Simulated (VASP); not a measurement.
Given:

```
V
1.0
   -1.47586     1.47586     1.47586
    1.47586    -1.47586     1.47586
    1.47586     1.47586    -1.47586
V
1
Direct
  0.00000   0.00000   0.00000
```

The numbers are results of PBEsol GGA, VASP's PBE PAW potentials (set 64) (plane waves; VASP 6.6.1), not measurements. Settings: 480 eV cut-off, 16×16×16 Γ-centred mesh, first-order Methfessel-Paxton smearing of 0.10 eV, potentials V_sv.

Stress in GPa, positive for a compressed cell; the cube axes lie along x, y and z, and the ions stay on their sites.

```csv
strain,σxx,σyy,σzz
none,1.20,1.20,1.20
"εxx = +1.5 %, εyy = +1.5 %, εzz = +1.5 %",-6.92,-6.92,-6.92
"εxx = +2.0 %, εyy = +2.0 %, εzz = +2.0 %",-9.31,-9.31,-9.31
"εyy = +1.0 %, εzz = +1.0 %",-2.02,-2.85,-2.85
εyy = +2.0 %,-1.84,-3.84,-1.84
εzz = -1.5 %,3.80,3.80,5.34
```

Question: Fit C11 and C12 to these rows, and predict the stress for εxx = +3.0 %, εzz = +3.0 %.

Answer: Least squares on Δσ_i = −C11 ε_i − C12 (ε_j + ε_k) over all components shown gives C11 = 245 GPa and C12 = 146 GPa, and so σxx, σyy, σzz = -10.54, -7.59, -10.54 GPa. The run gave -10.34, -7.23, -10.34 GPa; the difference holds the non-linear terms and numerical noise.

Left out are shears, moved atoms, failed runs and, from the fit, strains over 2.5 %.

The compound is V in the bcc structure. The run is not spin-polarised, so no magnetic state was tried.
